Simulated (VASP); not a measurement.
Computed with PBEsol GGA, VASP's PBE PAW potentials (set 64) (plane waves; VASP).

The input files of a VASP run:

**POSCAR**
```
Pd atom
1
   12.0000000000     0.0000000000     0.0000000000
    0.0000000000    12.5000000000     0.0000000000
    0.0000000000     0.0000000000    13.0000000000
Pd
1
Direct
  0.0000000000   0.0000000000   0.0000000000
```

INCAR:
```
SYSTEM = Pd atom
PREC = Normal
ENCUT = 520
EDIFF = 1E-6
NELM = 200
ALGO = All
LREAL = .FALSE.
LASPH = .TRUE.
ISMEAR = 0
SIGMA = 0.01
GGA = PS
LMAXMIX = 4
ISPIN = 2
MAGMOM = 0
LORBIT = 10
LWAVE = .FALSE.
LCHARG = .FALSE.
ISYM = 0
NUPDOWN = 0
```

### KPOINTS
```
Automatic mesh
0
Gamma
1 1 1
0 0 0
```

POTCAR, in this order: Pd (PBE.64 set). Program: vasp_gam. Read from the step before: WAVECAR.

The resulting files:

OSZICAR:
```
       N       E                     dE             d eps       ncg     rms           ort
SDA:   1    -0.148705260546E+01   -0.14871E+01    0.00000E+00     9   0.599E-02   0.000E+00
CGA:   2    -0.148879952083E+01   -0.17469E-02   -0.17440E-02     9   0.145E-02   0.334E-04
CGA:   3    -0.148903830720E+01   -0.23879E-03   -0.23843E-03     9   0.497E-04  -0.102E-04
CGA:   4    -0.148905510422E+01   -0.16797E-04   -0.16652E-04     9   0.263E-05   0.109E-05
SDA:   5    -0.148905606766E+01   -0.96344E-06   -0.10870E-05     9   0.130E-05  -0.660E-06
   1 F= -.14890561E+01 E0= -.14890561E+01  d E =-.103214E-11  mag=     0.0000
```

OUTCAR:
```
------------------------ aborting loop because EDIFF is reached ----------------------------------------
  FORCE on cell =-STRESS in cart. coord.  units (eV):
  Direction    XX          YY          ZZ          XY          YZ          ZX
  --------------------------------------------------------------------------------------
  Total       -0.0113771     -0.0084592     -0.0096134      0.0000001      0.0000001      0.0000000
  in kB       -0.0093478     -0.0069503     -0.0078987      0.0000000      0.0000001      0.0000000
  external PRESSURE =      -0.0080656 kB  Pullay stress =       0.0000000 kB
  volume of cell :     1950.00
      direct lattice vectors                 reciprocal lattice vectors
    12.000000000  0.000000000  0.000000000     0.083333333  0.000000000  0.000000000
     0.000000000 12.500000000  0.000000000     0.000000000  0.080000000  0.000000000
     0.000000000  0.000000000 13.000000000     0.000000000  0.000000000  0.076923077
 POSITION                                       TOTAL-FORCE (eV/Angst)
 -----------------------------------------------------------------------------------
      0.00000      0.00000      0.00000        -0.000000     -0.000000      0.000000
 -----------------------------------------------------------------------------------
    total drift:                               -0.000000     -0.000000      0.000000
  FREE ENERGIE OF THE ION-ELECTRON SYSTEM (eV)
  ---------------------------------------------------
  free  energy   TOTEN  =        -1.4890560677 eV

  energy  without entropy=       -1.4890560677  energy(sigma->0) =       -1.48905607

 total charge

# of ion       s       p       d       tot
------------------------------------------
    1        0.000   0.000   9.189   9.189

 magnetization (x)

# of ion       s       p       d       tot
------------------------------------------
    1       -0.000   0.000   0.000   0.000
```
(Selected blocks of OUTCAR.)

The atom is in the closed-shell 4d10 singlet, the known ground state of free palladium.

The cell is a free atom in a box.
